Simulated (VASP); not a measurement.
A convergence study with VASP on Zr (hcp): a few settings are varied, all else stays as given below, so the limit is that of these other settings. The cell's lengths are 1 % over those of the tabulated start and one atom is moved, so it is off equilibrium.

```yaml
crystal:
  lattice:
    - [1.63115, -2.82524, 0.00000]
    - [1.63115, 2.82524, 0.00000]
    - [0.00000, 0.00000, 5.20150]
  atoms:
    - { symbol: Zr, position: [0.33333, 0.66667, 0.25000] }
    - { symbol: Zr, position: [0.68524, 0.35191, 0.75000] }
```

Computed with LDA (Ceperley-Alder, Perdew-Zunger), VASP's LDA PAW potentials (set 64) (plane waves; VASP 6.6.1). The last row used: LREAL = Auto, 600 eV cut-off, 10×10×6 Γ-centred mesh, first-order Methfessel-Paxton smearing of 0.10 eV, potentials Zr_sv.

```csv
setting,E (eV/atom),pressure (GPa),largest force (eV/Å),plane waves
"ENCUT = 300, LREAL = .FALSE., PREC = Normal",-9.2260,-9.12,0.059,582
"ENCUT = 400, LREAL = .FALSE., PREC = Normal",-9.2316,-8.71,0.058,888
"ENCUT = 500, LREAL = .FALSE., PREC = Normal",-9.2325,-8.50,0.058,1234
"ENCUT = 600, LREAL = .FALSE., PREC = Normal",-9.2324,-8.52,0.058,1640
"ENCUT = 500, LREAL = .FALSE., PREC = Accurate",-9.2325,-8.51,0.058,1234
"ENCUT = 600, LREAL = .FALSE., PREC = Accurate",-9.2324,-8.52,0.058,1640
"ENCUT = 300, LREAL = Auto, PREC = Normal",?,-9.12,?,582
"ENCUT = 400, LREAL = Auto, PREC = Normal",-9.2312,-8.70,0.058,888
"ENCUT = 500, LREAL = Auto, PREC = Normal",-9.2327,-8.50,0.059,1234
"ENCUT = 600, LREAL = Auto, PREC = Normal",-9.2323,-8.56,0.047,1640
"ENCUT = 300, LREAL = Auto, PREC = Accurate",?,?,0.059,582
"ENCUT = 400, LREAL = Auto, PREC = Accurate",-9.2312,-8.70,0.059,888
"ENCUT = 500, LREAL = Auto, PREC = Accurate",-9.2324,-8.51,0.058,1234
"ENCUT = 600, LREAL = Auto, PREC = Accurate",-9.2324,-8.52,0.059,1640
```

**Question.** Some entries are withheld; supply them.

**Answer.** 
- ENCUT = 300, LREAL = Auto, PREC = Accurate, E (eV/atom): -9.2253
- ENCUT = 300, LREAL = Auto, PREC = Accurate, pressure (GPa): -9.11
- ENCUT = 300, LREAL = Auto, PREC = Normal, E (eV/atom): -9.2252
- ENCUT = 300, LREAL = Auto, PREC = Normal, largest force (eV/Å): 0.060

Left out are rungs that failed or repeat a setting and relaxations that didn't move; long series are thinned to 24 rows.

The compound is Zr in the hcp structure. The cell was not relaxed at this level, it is distorted from the ideal structure.
